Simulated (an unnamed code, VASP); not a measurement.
# ZrTeSe in two plane-wave programs, part 2 of 3

Aim: how closely do two programs agree when they are given the same cell, functional and k mesh? The cell is taken from a series of runs on this material, whose earlier steps may have relaxed, scaled, displaced or heated it; both programs get it as it stands.

VASP 6.6.1 and the unnamed code.

So far: The structure; the unnamed code: zone-centre phonons, PBE, pair 1.

## (3) VASP: zone-centre phonons, PBE, pair 1

Level of this step: PBE; plane waves and PAW (Zr_sv, Se, Te) (VASP).

The same cell, functional, mesh and smearing now go to VASP, with its own data sets.

Lines of VASP's logs that name or quote its potential files are left out.

Input file INCAR:

```
SYSTEM = ZrTeSe
PREC = Accurate
ENCUT = 500
EDIFF = 1E-08
NELM = 120
ISMEAR = 1
SIGMA = 0.2
LREAL = .FALSE.
ALGO = Normal
GGA = PE
NBANDS = 18
LASPH = .TRUE.
LORBIT = 11
LWAVE = .FALSE.
LCHARG = .FALSE.
ISIF = 2
IBRION = 8
GGA_COMPAT = .FALSE.
NELMDL = -8
KPAR = 2
```

Input file POSCAR:

```
ZrTeSe
1.0
    3.8889826561      0.0000000000      0.0000000000
   -1.9444913281      3.2669190417      0.0000000000
    0.0000000000      0.0000000000     30.0000000000
Zr Se Te
1 1 1
Direct
    0.9990855185      0.9981710371      0.3367053100
    0.3366659251      0.6733318503      0.3871014147
    0.6642485562      0.3284971125      0.2728599419
```

Input file KPOINTS:

```
Automatic mesh
0
Gamma
12 12 1
0 0 0
```

The projector-augmented-wave data sets are Zr_sv, Se and Te (PBE family, release 64).

The run is started by

```console
$ mpirun -np 2 vasp_std
```

Numbers of over 12 decimals in the logs are rounded to 6 here.

Log:

```text
[banner, memory and clock lines left out]
running    2 mpi-ranks, on    1 nodes
 distrk:  each k-point on    1 cores,    2 groups
 distr:  one band on    1 cores,    1 groups

 POSCAR found type information on POSCAR ZrSeTe
 POSCAR found :  3 types and       3 ions
 LDA part: xc-table for (Slater+PW92), standard interpolation
 POSCAR, INCAR and KPOINTS ok, starting setup
 FFT: planning ... GRIDC
 FFT: planning ... GRID_SOFT
 FFT: planning ... GRID
 WAVECAR not read
 entering main loop
       N       E                     dE             d eps       ncg     rms          rms(c)
DAV:   1     0.153400364446E+03    0.15340E+03   -0.93743E+03  2036   0.911E+02
DAV:   2    -0.125092836934E+01   -0.15465E+03   -0.15146E+03  2112   0.202E+02
DAV:   3    -0.188458429225E+02   -0.17595E+02   -0.17544E+02  2864   0.618E+01
DAV:   4    -0.197946209002E+02   -0.94878E+00   -0.94703E+00  2320   0.114E+01
DAV:   5    -0.198189087193E+02   -0.24288E-01   -0.24271E-01  2468   0.211E+00
DAV:   6    -0.198193584134E+02   -0.44969E-03   -0.44962E-03  2272   0.294E-01
DAV:   7    -0.198193698268E+02   -0.11413E-04   -0.11412E-04  2510   0.424E-02
DAV:   8    -0.198193701761E+02   -0.34924E-06   -0.34942E-06  2248   0.660E-03    0.126E+01
DAV:   9    -0.186181682114E+02    0.12012E+01   -0.56102E+00  1730   0.118E+01    0.586E+00
DAV:  10    -0.185380295285E+02    0.80139E-01   -0.11531E+00  1918   0.463E+00    0.237E+00
DAV:  11    -0.185119558313E+02    0.26074E-01   -0.20525E-01  2020   0.223E+00    0.841E-01
DAV:  12    -0.185114344576E+02    0.52137E-03   -0.15423E-02  2256   0.740E-01    0.332E-01
DAV:  13    -0.185099851935E+02    0.14493E-02   -0.44244E-03  2184   0.415E-01    0.109E-01
DAV:  14    -0.185095473622E+02    0.43783E-03   -0.78491E-04  2208   0.159E-01    0.642E-02
[...]
DAV:  23    -0.185098876629E+02   -0.83933E-05   -0.19913E-07  1894   0.124E-03    0.380E-04
DAV:  24    -0.185098930938E+02   -0.54309E-05   -0.17454E-07  1850   0.972E-04    0.270E-04
DAV:  25    -0.185098947159E+02   -0.16221E-05   -0.11815E-08  1792   0.407E-04    0.209E-04
DAV:  26    -0.185098965080E+02   -0.17922E-05   -0.39833E-08  1768   0.456E-04    0.104E-04
DAV:  27    -0.185098967570E+02   -0.24898E-06   -0.64242E-10  1768   0.124E-04    0.636E-05
DAV:  28    -0.185098968883E+02   -0.13128E-06    0.43113E-10  1496   0.798E-05    0.300E-05
DAV:  29    -0.185098969266E+02   -0.38340E-07    0.76141E-10  1410   0.446E-05    0.175E-05
DAV:  30    -0.185098969365E+02   -0.98696E-08    0.95893E-10  1296   0.187E-05
   1 F= -.18509897E+02 E0= -.18509476E+02  d E =-.126393E-02
 Linear response reoptimize wavefunctions to high precision
DAV:   1    -0.185098969418E+02   -0.53010E-08    0.95996E-10  1422   0.138E-05
DAV:   2    -0.185098969418E+02   -0.18190E-10    0.97678E-10  1082   0.361E-06
 Linear response DOF=           9
 Linear response progress:
  Degree of freedom:   1/  9
       N       E                     dE             d eps       ncg     rms          rms(c)
RMM:   1    -0.717509792860E+00   -0.71751E+00    0.32497E+00  2762   0.154E+01
RMM:   2    -0.665912666656E+00    0.51597E-01   -0.25948E-01  4345   0.310E+00    0.206E-01
RMM:   3    -0.668138793122E+00   -0.22261E-02   -0.38752E-02  5035   0.956E-01    0.838E-02
RMM:   4    -0.670516429835E+00   -0.23776E-02   -0.66449E-03  6581   0.323E-01    0.514E-02
RMM:   5    -0.671025441380E+00   -0.50901E-03   -0.95240E-04  6642   0.119E-01    0.211E-02
RMM:   6    -0.671000187690E+00    0.25254E-04   -0.15010E-04  6984   0.552E-02    0.249E-03
RMM:   7    -0.670970383927E+00    0.29804E-04   -0.45570E-05  7147   0.283E-02    0.178E-03
RMM:   8    -0.670962811922E+00    0.75720E-05   -0.36655E-05  7267   0.178E-02    0.685E-04
RMM:   9    -0.670970281214E+00   -0.74693E-05   -0.27843E-05  7277   0.118E-02    0.359E-04
RMM:  10    -0.670975774385E+00   -0.54932E-05   -0.24392E-05  7278   0.854E-03    0.206E-04
RMM:  11    -0.670976901929E+00   -0.11275E-05   -0.20398E-05  7410   0.642E-03    0.181E-04
RMM:  12    -0.670977225388E+00   -0.32346E-06   -0.17216E-05  7456   0.502E-03    0.215E-04
RMM:  13    -0.670976569824E+00    0.65556E-06   -0.14725E-05  7138   0.409E-03    0.180E-04
 first order change of Fermi-energy   0.12384E-02
[...]
N       E                     dE             d eps       ncg     rms          rms(c)
RMM:   1    -0.871827210795E-01   -0.87183E-01   -0.14180E-02  4014   0.124E+00
RMM:   2    -0.796267560404E-01    0.75560E-02   -0.72237E-03  3066   0.378E-01    0.941E-02
RMM:   3    -0.800010641149E-01   -0.37431E-03   -0.10719E-03  3373   0.129E-01    0.540E-02
RMM:   4    -0.804607408287E-01   -0.45968E-03   -0.31952E-04  3258   0.761E-02    0.109E-02
RMM:   5    -0.804817461704E-01   -0.21005E-04   -0.92052E-05  3699   0.312E-02    0.621E-03
RMM:   6    -0.804851729083E-01   -0.34267E-05   -0.20059E-05  3813   0.142E-02    0.297E-03
RMM:   7    -0.804910151531E-01   -0.58422E-05   -0.58718E-06  3969   0.672E-03    0.185E-03
RMM:   8    -0.804966889210E-01   -0.56738E-05   -0.76959E-06  3822   0.385E-03    0.486E-04
RMM:   9    -0.804971444749E-01   -0.45555E-06    0.52857E-06  4096   0.205E-03    0.223E-04
RMM:  10    -0.804976298640E-01   -0.48539E-06   -0.15072E-06  4101   0.111E-03    0.793E-05
RMM:  11    -0.804977536657E-01   -0.12380E-06    0.15971E-06  4113   0.613E-04    0.345E-05
[...]
RMM:  18    -0.115024453590E+00   -0.12977E-07    0.10358E-07  3699   0.386E-05    0.273E-06
RMM:  19    -0.115024461162E+00   -0.75720E-08    0.81155E-09  3857   0.274E-05    0.148E-06
 first order change of Fermi-energy  -0.97970E+00
 force on displaced ion       2 direction 3 :   0.000  -0.188  -7.755
 Linear response progress:
  Degree of freedom:   7/  9
       N       E                     dE             d eps       ncg     rms          rms(c)
RMM:   1    -0.456674417517E-01   -0.45667E-01   -0.98124E-03  6601   0.815E-01
RMM:   2    -0.425431949722E-01    0.31242E-02   -0.58035E-03  5447   0.285E-01    0.652E-02
RMM:   3    -0.426745949449E-01   -0.13140E-03   -0.54782E-04  5611   0.926E-02    0.432E-02
RMM:   4    -0.427679933918E-01   -0.93398E-04   -0.14343E-04  6058   0.394E-02    0.282E-02
RMM:   5    -0.429175305527E-01   -0.14954E-03   -0.41965E-05  5531   0.293E-02    0.393E-03
RMM:   6    -0.429139807883E-01    0.35498E-05   -0.12703E-05  6273   0.109E-02    0.253E-03
RMM:   7    -0.429151506253E-01   -0.11698E-05   -0.55652E-06  6633   0.528E-03    0.844E-04
RMM:   8    -0.429135205493E-01    0.16301E-05   -0.22253E-06  6843   0.242E-03    0.410E-04
RMM:   9    -0.429143492676E-01   -0.82872E-06   -0.28482E-06  6847   0.135E-03    0.226E-04
RMM:  10    -0.429146580810E-01   -0.30881E-06    0.11279E-06  7007   0.729E-04    0.162E-04
RMM:  11    -0.429150009338E-01   -0.34285E-06   -0.63527E-07  6783   0.443E-04    0.182E-05
RMM:  12    -0.429149669192E-01    0.34015E-07    0.46910E-07  7073   0.251E-04    0.199E-05
RMM:  13    -0.429149920732E-01   -0.25154E-07   -0.31547E-07  7109   0.148E-04    0.129E-05
RMM:  14    -0.429149901504E-01    0.19228E-08    0.11601E-07  7175   0.894E-05    0.176E-05
RMM:  15    -0.429149686031E-01    0.21547E-07   -0.12179E-07  6997   0.567E-05    0.250E-05
RMM:  16    -0.429150413695E-01   -0.72766E-07    0.39758E-08  6054   0.504E-05    0.910E-06
RMM:  17    -0.429150951582E-01   -0.53789E-07   -0.18821E-08  6353   0.360E-05    0.196E-05
RMM:  18    -0.429151671918E-01   -0.72034E-07    0.43751E-08  5889   0.332E-05    0.379E-05
RMM:  19    -0.429152121559E-01   -0.44964E-07    0.43098E-08  6235   0.253E-05    0.509E-05
RMM:  20    -0.429151667780E-01    0.45378E-07    0.46597E-08  5787   0.226E-05    0.371E-05
RMM:  21    -0.429151006376E-01    0.66140E-07   -0.16312E-08  5780   0.269E-05    0.180E-05
RMM:  22    -0.429150444284E-01    0.56209E-07   -0.87139E-09  5903   0.251E-05    0.166E-06
RMM:  23    -0.429150239336E-01    0.20495E-07   -0.12919E-08  6127   0.162E-05    0.508E-06
RMM:  24    -0.429150290389E-01   -0.51052E-08   -0.21050E-09  5872   0.121E-05    0.370E-06
 first order change of Fermi-energy  -0.69921E-03
 force on displaced ion       3 direction 1 :  -2.411  -0.001   0.000
 Linear response progress:
  Degree of freedom:   8/  9
       N       E                     dE             d eps       ncg     rms          rms(c)
RMM:   1    -0.449951232661E-01   -0.44995E-01   -0.11306E-02  3827   0.813E-01
RMM:   2    -0.419242253041E-01    0.30709E-02   -0.57238E-03  3163   0.283E-01    0.652E-02
RMM:   3    -0.420551421012E-01   -0.13092E-03   -0.54335E-04  3290   0.920E-02    0.424E-02
RMM:   4    -0.421491302486E-01   -0.93988E-04   -0.14690E-04  3520   0.396E-02    0.269E-02
RMM:   5    -0.422909410878E-01   -0.14181E-03   -0.41911E-05  3217   0.288E-02    0.394E-03
RMM:   6    -0.422909358351E-01    0.52527E-08   -0.13240E-05  3664   0.111E-02    0.286E-03
RMM:   7    -0.422898499387E-01    0.10859E-05   -0.58852E-06  3815   0.569E-03    0.122E-03
RMM:   8    -0.422892782183E-01    0.57172E-06   -0.50533E-06  4013   0.281E-03    0.518E-04
RMM:   9    -0.422892104674E-01    0.67751E-07   -0.33898E-06  3978   0.158E-03    0.197E-04
RMM:  10    -0.422894315643E-01   -0.22110E-06    0.11025E-06  4122   0.880E-04    0.948E-05
RMM:  11    -0.422895970957E-01   -0.16553E-06   -0.10006E-06  4097   0.507E-04    0.447E-05
RMM:  12    -0.422896033343E-01   -0.62386E-08    0.42956E-07  4144   0.291E-04    0.146E-05
RMM:  13    -0.422896414750E-01   -0.38141E-07   -0.36539E-07  4127   0.174E-04    0.110E-05
RMM:  14    -0.422896543519E-01   -0.12877E-07    0.14962E-07  4149   0.107E-04    0.363E-06
RMM:  15    -0.422896484002E-01    0.59517E-08   -0.15169E-07  4128   0.668E-05    0.672E-06
RMM:  16    -0.422896749080E-01   -0.26508E-07    0.75033E-08  3899   0.467E-05    0.229E-06
RMM:  17    -0.422896762414E-01   -0.13334E-08   -0.45448E-08  4114   0.314E-05    0.113E-06
 first order change of Fermi-energy   0.79001E-01
 force on displaced ion       3 direction 2 :   0.000  -2.336  -0.235
 Linear response progress:
  Degree of freedom:   9/  9
       N       E                     dE             d eps       ncg     rms          rms(c)
RMM:   1    -0.832293846603E-01   -0.83229E-01    0.13413E-03  3980   0.859E-01
RMM:   2    -0.788470871163E-01    0.43823E-02   -0.62327E-03  3252   0.306E-01    0.134E-01
RMM:   3    -0.788224691145E-01    0.24618E-04   -0.57032E-04  3248   0.108E-01    0.948E-02
RMM:   4    -0.788779041515E-01   -0.55435E-04   -0.18965E-04  3516   0.504E-02    0.616E-02
RMM:   5    -0.789161162266E-01   -0.38212E-04   -0.59334E-05  3445   0.322E-02    0.266E-02
RMM:   6    -0.789451551981E-01   -0.29039E-04   -0.29737E-05  3321   0.225E-02    0.673E-03
RMM:   7    -0.789441317775E-01    0.10234E-05   -0.11179E-05  3810   0.114E-02    0.281E-03
RMM:   8    -0.789421507888E-01    0.19810E-05   -0.58572E-06  3918   0.531E-03    0.166E-03
RMM:   9    -0.789427841110E-01   -0.63332E-06   -0.52437E-06  3934   0.283E-03    0.873E-04
RMM:  10    -0.789432158910E-01   -0.43178E-06    0.11641E-07  3799   0.190E-03    0.346E-04
RMM:  11    -0.789433769376E-01   -0.16105E-06   -0.20349E-06  3984   0.946E-04    0.166E-04
RMM:  12    -0.789436028016E-01   -0.22586E-06    0.53172E-08  3964   0.540E-04    0.876E-05
RMM:  13    -0.789441554746E-01   -0.55267E-06   -0.81646E-07  3896   0.339E-04    0.382E-05
RMM:  14    -0.789443922529E-01   -0.23678E-06   -0.25585E-07  3895   0.198E-04    0.385E-05
RMM:  15    -0.789446736182E-01   -0.28137E-06   -0.53911E-07  3631   0.152E-04    0.483E-05
RMM:  16    -0.789447187185E-01   -0.45100E-07   -0.36788E-07  3765   0.933E-05    0.149E-05
RMM:  17    -0.789447472853E-01   -0.28567E-07   -0.23278E-07  4059   0.552E-05    0.563E-06
RMM:  18    -0.789447501830E-01   -0.28977E-08   -0.24850E-08  3764   0.387E-05    0.631E-06
 first order change of Fermi-energy  -0.63138E+00
 force on displaced ion       3 direction 3 :   0.000  -0.249  -7.851
 Linear response finished
```

From OUTCAR (step 3):

```text
ion  position               nearest neighbor table
   1  0.999  0.998  0.337-   2 2.67   2 2.68   2 2.68   3 2.91   3 2.93   3 2.93
   2  0.337  0.673  0.387-   1 2.67   1 2.68   1 2.68
   3  0.664  0.328  0.273-   1 2.91   1 2.93   1 2.93

  LATTYP: Found a base centered orthorhombic cell.
 ALAT       =     3.8889826561
 B/A-ratio  =     1.6800892833
 C/A-ratio  =     7.7140997152

 Subroutine GETGRP returns: Found  2 space group operations
 (whereof  2 operations were pure point group operations)

The static configuration has the point symmetry C_1h.

 Found     43 irreducible k-points:

   k-points           NKPTS =     43   k-points in BZ     NKDIM =     43   number of bands    NBANDS=     18

   dimension x,y,z NGX =    28 NGY =   28 NGZ =  224
   dimension x,y,z NGXF=    56 NGYF=   56 NGZF=  448

   ENCUT  =  500.0 eV  36.75 Ry    6.06 a.u.   7.09  6.93 54.70*2*pi/ulx,y,z

   NELECT =      24.0000    total number of electrons

 k-points in reciprocal lattice and weights: Automatic mesh
   0.00000000  0.00000000  0.00000000       0.007
   0.08333333  0.00000000  0.00000000       0.028
   0.16666667 -0.00000000  0.00000000       0.028
   0.25000000 -0.00000000  0.00000000       0.028
   0.33333333 -0.00000000  0.00000000       0.028
   0.41666667  0.00000000  0.00000000       0.028
   0.50000000 -0.00000000  0.00000000       0.014
   0.00000000  0.08333333  0.00000000       0.014
   0.08333333  0.08333333  0.00000000       0.028
[...]
0.16666667  0.41666667  0.00000000       0.014
   0.00000000  0.50000000  0.00000000       0.007

 average (electrostatic) potential at core
       1 -87.2174       2 -60.7404       3 -96.5002

  Total        0.2574255      1.1623251      0.0401785     -0.0000000      0.0010709     -0.0000000
  in kB        1.0820977      4.8858773      0.1688917     -0.0000000      0.0045015     -0.0000000
  external PRESSURE =       2.0456223 kB  Pullay stress =       0.0000000 kB

  energy-cutoff  :      500.00
  volume of cell :      381.15
      direct lattice vectors                 reciprocal lattice vectors
     3.888982656  0.000000000  0.000000000     0.257136657  0.153049400  0.000000000
    -1.944491328  3.266919042  0.000000000     0.000000000  0.306098801  0.000000000
     0.000000000  0.000000000 30.000000000     0.000000000  0.000000000  0.033333333

 POSITION                                       TOTAL-FORCE (eV/Angst)
 -----------------------------------------------------------------------------------
      1.94449      3.26094     10.10116         0.000000     -0.000666     -0.003939
     -0.00000      2.19972     11.61304        -0.000000      0.000889      0.017018
      1.94449      1.07317      8.18580         0.000000     -0.000223     -0.013079
 -----------------------------------------------------------------------------------
    total drift:                                0.000001     -0.000206     -0.000058

 Eigenvectors and eigenvalues of the dynamical matrix
 ----------------------------------------------------

   1 f  =    7.329138 THz    46.050332 2PiTHz  244.473726 cm-1    30.310865 meV
             X         Y         Z           dx          dy          dz
      1.944491  3.260944 10.101159    -0.000000    0.040191    0.812093
     -0.000000  2.199721 11.613042     0.000000   -0.027137   -0.503319
      1.944491  1.073173  8.185798     0.000000   -0.012643   -0.290970

   2 f  =    4.646519 THz    29.194938 2PiTHz  154.991179 cm-1    19.216448 meV
             X         Y         Z           dx          dy          dz
      1.944491  3.260944 10.101159    -0.000000   -0.003802   -0.180203
     -0.000000  2.199721 11.613042     0.000000   -0.035959   -0.692684
      1.944491  1.073173  8.185798    -0.000000    0.031199    0.696731

   3 f  =    4.463325 THz    28.043899 2PiTHz  148.880501 cm-1    18.458821 meV
             X         Y         Z           dx          dy          dz
      1.944491  3.260944 10.101159    -0.629061    0.000000   -0.000000
     -0.000000  2.199721 11.613042     0.772945   -0.000000    0.000000
      1.944491  1.073173  8.185798    -0.082692    0.000000   -0.000000

   4 f  =    4.301849 THz    27.029313 2PiTHz  143.494231 cm-1    17.791009 meV
             X         Y         Z           dx          dy          dz
      1.944491  3.260944 10.101159     0.000000    0.585144   -0.029789
     -0.000000  2.199721 11.613042    -0.000000   -0.797472    0.043287
      1.944491  1.073173  8.185798     0.000000    0.137139   -0.008775

   5 f  =    2.829957 THz    17.781144 2PiTHz   94.397201 cm-1    11.703756 meV
             X         Y         Z           dx          dy          dz
      1.944491  3.260944 10.101159     0.551570   -0.000000    0.000000
     -0.000000  2.199721 11.613042     0.368857   -0.000000    0.000000
      1.944491  1.073173  8.185798    -0.748141    0.000000   -0.000000

   6 f  =    2.731996 THz    17.165635 2PiTHz   91.129568 cm-1    11.298621 meV
             X         Y         Z           dx          dy          dz
      1.944491  3.260944 10.101159    -0.000000   -0.594791    0.026748
     -0.000000  2.199721 11.613042    -0.000000   -0.308982    0.012691
      1.944491  1.073173  8.185798     0.000000    0.740810   -0.032830

   7 f/i=    0.002009 THz     0.012623 2PiTHz    0.067011 cm-1     0.008308 meV
             X         Y         Z           dx          dy          dz
      1.944491  3.260944 10.101159     0.000000   -0.019103    0.553225
     -0.000000  2.199721 11.613042     0.000000   -0.017847    0.514311
      1.944491  1.073173  8.185798     0.000000   -0.022566    0.654395

   8 f/i=    0.015873 THz     0.099733 2PiTHz    0.529464 cm-1     0.065645 meV
             X         Y         Z           dx          dy          dz
      1.944491  3.260944 10.101159    -0.000000   -0.549395   -0.019265
     -0.000000  2.199721 11.613042    -0.000000   -0.515966   -0.017546
      1.944491  1.073173  8.185798    -0.000000   -0.656317   -0.022665

   9 f/i=    0.024649 THz     0.154874 2PiTHz    0.822201 cm-1     0.101940 meV
             X         Y         Z           dx          dy          dz
      1.944491  3.260944 10.101159     0.547771   -0.000000   -0.000000
     -0.000000  2.199721 11.613042     0.516237   -0.000000   -0.000000
      1.944491  1.073173  8.185798     0.658367   -0.000000   -0.000000

 ELASTIC MODULI CONTR FROM IONIC RELAXATION (kBar)
 Direction    XX          YY          ZZ          XY          YZ          ZX
 --------------------------------------------------------------------------------
 XX         -87.8805    -52.4806   -121.1381      0.0000     40.8653     -0.0000
 YY         -52.4806   -100.0039   -129.5608      0.0000    -50.8415      0.0000
 ZZ        -121.1381   -129.5608   -220.0651      0.0000     -4.9354      0.0000
 XY           0.0000      0.0000      0.0000    -20.8664      0.0000     45.6800
 YZ          40.8653    -50.8415     -4.9354      0.0000   -121.8856      0.0000
 ZX          -0.0000      0.0000      0.0000     45.6800      0.0000   -101.7834
 --------------------------------------------------------------------------------
```

## (4) Comparison

Known differences besides the potentials themselves: the unnamed code cuts the interaction across the vacuum, VASP repeats the sheet without a dipole correction; the data sets hold 44 valence electrons in the unnamed code (on its PAW soft_1 files) and 24 in VASP; the cutoff is 420 eV in the unnamed code and 500 eV in VASP. Total energies have different zeros and are not compared.

Compared:

| quantity | unnamed code | VASP | difference |
| --- | --- | --- | --- |
| optical mode 1 (cm⁻¹) | 90.6 | 91.1 | -0.59 % |
| optical mode 2 (cm⁻¹) | 93.7 | 94.4 | -0.70 % |
| optical mode 3 (cm⁻¹) | 142.4 | 143.5 | -0.75 % |
| optical mode 4 (cm⁻¹) | 147.5 | 148.9 | -0.92 % |
| optical mode 5 (cm⁻¹) | 154.7 | 155.0 | -0.17 % |
| optical mode 6 (cm⁻¹) | 244.3 | 244.5 | -0.06 % |

Modes are paired by rising frequency, not by their patterns, so a pair may set unlike modes beside each other; they are those without the splitting of longitudinal modes. Where the cell holds vacuum, a pressure given here is an average over it and none of the material.

[end of part 2 of 3]

[Lines on the potential files, build, host, timing and source positions are cut from VASP's logs without a mark.]

[Logs are printed without paths, hosts, clocks, repeated set-up lines and the standing remarks that a program may print on its own settings, such as how far it seeks lower states.]

[Hosts, paths, dates, database ids (printed as entryN), source tags and the programs' standing remarks are cut or masked in the printed files.]

[VASP runs that did not converge can be left out without a line of their own.]
